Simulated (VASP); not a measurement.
Write the native input for VASP 6.6.1 that does the following.

* Task: electrostatic potential
* Functional: PBE
* Potentials or basis: VASP PAW PBE potentials, release 64 (Al, P, Si)
* Cutoff: 520 eV
* k mesh: 6 × 4 × 2
* Occupations: gaussian, width 0.05 eV
* Spin: no spin polarisation
* Further INCAR settings: ALGO = Fast; EDIFF = 1e-06

The structure of AlSi2P (an interface model) lies in POSCAR:

```
AlSi2P
1.0
    3.8596256218      0.0000000000      0.0000000000
    0.0000000000      5.4583349000      0.0000000000
    0.0000000000      0.0000000000     15.4386489397
Al P Si
4 4 8
Direct
    0.0000000000      0.0000000000      0.0000000000
    0.5000000000      0.5000000000      0.1257372039
    0.0000000000      0.0000000000      0.2514744079
    0.5000000000      0.5000000000      0.3772116118
    0.0000000000      0.2500000000      0.1257372039
    0.5000000000      0.7500000000      0.0000000000
    0.0000000000      0.2500000000      0.3772116118
    0.5000000000      0.7500000000      0.2514744079
    0.0000000000      0.0000000000      0.5029488158
    0.5000000000      0.5000000000      0.6272116118
    0.0000000000      0.2500000000      0.6272116118
    0.5000000000      0.7500000000      0.5029488158
    0.0000000000      0.0000000000      0.7514744079
    0.5000000000      0.5000000000      0.8757372039
    0.0000000000      0.2500000000      0.8757372039
    0.5000000000      0.7500000000      0.7514744079
```

These files were run (other wordings do the same):

INCAR

```
SYSTEM = AlSi2P
PREC = Accurate
ENCUT = 520
EDIFF = 1E-6
ISMEAR = 0
SIGMA = 0.05
LREAL = .False.
LASPH = .True.
NELM = 100
ALGO = Fast
ISIF = 2
LWAVE = .False.
LCHARG = .True.
GGA = PE
LVHAR = .True.
KPAR = 8
```

KPOINTS

```
Automatic mesh
0
Gamma
  6 4 2
  0 0 0
```

Potentials or basis: VASP PAW PBE potentials, release 64 (Al, P, Si).

Command:

```sh
$ cat potpaw_PBE.64/Al/POTCAR potpaw_PBE.64/P/POTCAR potpaw_PBE.64/Si/POTCAR > POTCAR
$ mpirun -np 8 vasp_std > vasp.out
```

Results of the run:

```yaml
Pressure: 1.8 GPa
Largest_force: 0.729 eV/Å
Band_gap_on_the_k_mesh: 0.83 eV, indirect (least direct gap 0.85 eV)
```

Wall time 88 s on 8 MPI ranks on Intel(R) Xeon(R) Platinum 8488C (Sapphire Rapids), with other jobs on the host, peak memory 0.56 GiB a rank.
